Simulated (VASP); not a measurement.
Level of theory: LDA (Ceperley-Alder, Perdew-Zunger), VASP's LDA PAW potentials (set 64) (plane waves; VASP).

Input for VASP

### INCAR
```
ISMEAR = 1   ! Methfessel-Paxton
LMAXMIX = 4   ! l cut-off of mixed one-centre charges
LASPH = T
PREC = Accurate
ISIF = 2   ! forces and stress, cell fixed
LWAVE = F
LREAL = F   ! projection in real space or not
SIGMA = 0.1   ! width (eV)
IBRION = 1   ! quasi-Newton
ENCUT = 400   ! plane-wave cut-off (eV)
LCHARG = F
NSW = 30   ! most ionic steps
EDIFF = 1E-8
SYSTEM = Cu
NELM = 100
EDIFFG = -0.001   ! ionic stop
ALGO = Normal   ! blocked Davidson
```

KPOINTS:
```
Automatic mesh
0
Gamma
16 16 16
0 0 0
```

File POSCAR:
```
Cu
1.0
  0.0000000000   1.7829915539   1.7829915539
  1.7829915539   0.0000000000   1.7829915539
  1.7829915539   1.7829915539   0.0000000000
Cu
1
Cart
  0.0000000000   0.0000000000   0.0000000000
```

POTCAR, in this order: Cu (LDA.64 set). Program: vasp_std.

The run wrote:

**OSZICAR**
```
       N       E                     dE             d eps       ncg     rms          rms(c)
DAV:   1     0.289888001083E+02    0.28989E+02   -0.48608E+03  2739   0.171E+03
DAV:   2    -0.537309333508E+01   -0.34362E+02   -0.32852E+02  2614   0.181E+02
DAV:   3    -0.570056247538E+01   -0.32747E+00   -0.32679E+00  3154   0.253E+01
DAV:   4    -0.570280617956E+01   -0.22437E-02   -0.22435E-02  3252   0.185E+00
DAV:   5    -0.570283153768E+01   -0.25358E-04   -0.25357E-04  3124   0.154E-01    0.799E+00
DAV:   6    -0.511031523979E+01    0.59252E+00   -0.18154E+01  2737   0.102E+02    0.398E+00
DAV:   7    -0.471864421965E+01    0.39167E+00   -0.27955E+00  2789   0.397E+01    0.578E-01
DAV:   8    -0.470475702645E+01    0.13887E-01   -0.65330E-03  2950   0.159E+00    0.322E-01
DAV:   9    -0.470279755380E+01    0.19595E-02   -0.11204E-02  2923   0.226E+00    0.170E-02
DAV:  10    -0.470280823984E+01   -0.10686E-04   -0.30265E-05  3676   0.101E-01    0.543E-03
DAV:  11    -0.470281026396E+01   -0.20241E-05   -0.58365E-07  2948   0.155E-02    0.613E-04
DAV:  12    -0.470281026430E+01   -0.34515E-09   -0.13549E-08  2264   0.262E-03
   1 F= -.47028103E+01 E0= -.47028013E+01  d E =-.470281E+01
```

OUTCAR:
```
------------------------ aborting loop because EDIFF is reached ----------------------------------------
  FORCE on cell =-STRESS in cart. coord.  units (eV):
  Direction    XX          YY          ZZ          XY          YZ          ZX
  --------------------------------------------------------------------------------------
  Total       -0.4759851     -0.4759851     -0.4759851     -0.0000000      0.0000000      0.0000000
  in kB      -67.2707240    -67.2707240    -67.2707240     -0.0000000      0.0000000      0.0000000
  external PRESSURE =     -67.2707240 kB  Pullay stress =       0.0000000 kB
  volume of cell :       11.34
      direct lattice vectors                 reciprocal lattice vectors
     0.000000000  1.782991554  1.782991554    -0.280427576  0.280427576  0.280427576
     1.782991554  0.000000000  1.782991554     0.280427576 -0.280427576  0.280427576
     1.782991554  1.782991554  0.000000000     0.280427576  0.280427576 -0.280427576
 POSITION                                       TOTAL-FORCE (eV/Angst)
 -----------------------------------------------------------------------------------
      0.00000      0.00000      0.00000         0.000000      0.000000      0.000000
 -----------------------------------------------------------------------------------
    total drift:                                0.000000      0.000000     -0.000000
  FREE ENERGIE OF THE ION-ELECTRON SYSTEM (eV)
  ---------------------------------------------------
  free  energy   TOTEN  =        -4.7028102643 eV

  energy  without entropy=       -4.7027832417  energy(sigma->0) =       -4.70280126

 reached required accuracy - stopping structural energy minimisation
```
(Selected blocks of OUTCAR.)

File OUTCAR:
```
 val. band max:        7.8154316934   @ k =   0.5000   0.1875   0.0625

 cond. band min:       7.8812362799   @ k =   0.5000   0.3125   0.1250


 Fermi energy:         7.8186511955

 k-point     1 :       0.0000    0.0000    0.0000
  band No.  band energies     occupation
      1      -1.8033      2.00000
      2       4.6672      2.00000
      3       4.6672      2.00000
      4       4.6672      2.00000
      5       5.5597      2.00000
      6       5.5597      2.00000
      7      30.8706      0.00000
      8      33.6578      0.00000
      9      33.6578      0.00000

 k-point     2 :       0.0625    0.0000    0.0000
  band No.  band energies     occupation
      1      -1.6567      2.00000
      2       4.6349      2.00000
      3       4.6959      2.00000
      4       4.6959      2.00000
      5       5.5483      2.00000
      6       5.5483      2.00000
      7      30.0341      0.00000
      8      32.1075      0.00000
      9      33.2153      0.00000

 k-point     3 :       0.1250    0.0000    0.0000
  band No.  band energies     occupation
      1      -1.2238      2.00000
      2       4.5492      2.00000
      3       4.7670      2.00000
      4       4.7670      2.00000
      5       5.5277      2.00000
      6       5.5277      2.00000
      7      27.1131      0.00000
      8      31.5606      0.00000
      9      32.4534      0.00000

 k-point     4 :       0.1875    0.0000    0.0000
  band No.  band energies     occupation
      1      -0.5283      2.00000
      2       4.4477      2.00000
      3       4.8330      2.00000
      4       4.8330      2.00000
      5       5.5434      2.00000
      6       5.5434      2.00000
      7      23.8243      0.00000
      8      31.2526      0.00000
      9      31.7631      0.00000

 k-point     5 :       0.2500    0.0000    0.0000
  band No.  band energies     occupation
      1       0.3721      2.00000
      2       4.3990      2.00000
      3       4.8362      2.00000
...
```

The compound is Cu in the fcc structure. This cell is one point of a volume scan, at 1.04 of the reference volume. The start is the result of an earlier pass.
